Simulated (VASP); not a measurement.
Data:

```yaml
crystal:
  lattice:
    - [0.00000, 2.43022, 2.43022]
    - [2.43022, 0.00000, 2.43022]
    - [2.43022, 2.43022, 0.00000]
  atoms:
    - { symbol: Eu, position: [0.00000, 0.00000, 0.00000] }
    - { symbol: O, position: [0.50000, 0.50000, 0.50000] }
```

Level of theory: SCAN meta-GGA, VASP's PBE PAW potentials (set 64) (plane waves; VASP 6.6.1). Settings: 520 eV cut-off, 9×9×9 Γ-centred mesh, Gaussian smearing of 0.050 eV, potentials Eu_2 O.

The 4f electrons are frozen in the core of the lanthanide potential, so 4f levels, which can set the real gap, and their magnetism are missing.

Problem. Give the stress tensor in GPa (positive for a compressed cell).

Solution. 
```
4.29  0.00  0.00
0.00  4.29  0.00
0.00  0.00  4.29
```
The pressure is its mean diagonal, 4.29 GPa.

The compound is EuO in the rock salt structure. This cell is one point of a volume scan, at 0.97 of the reference volume.
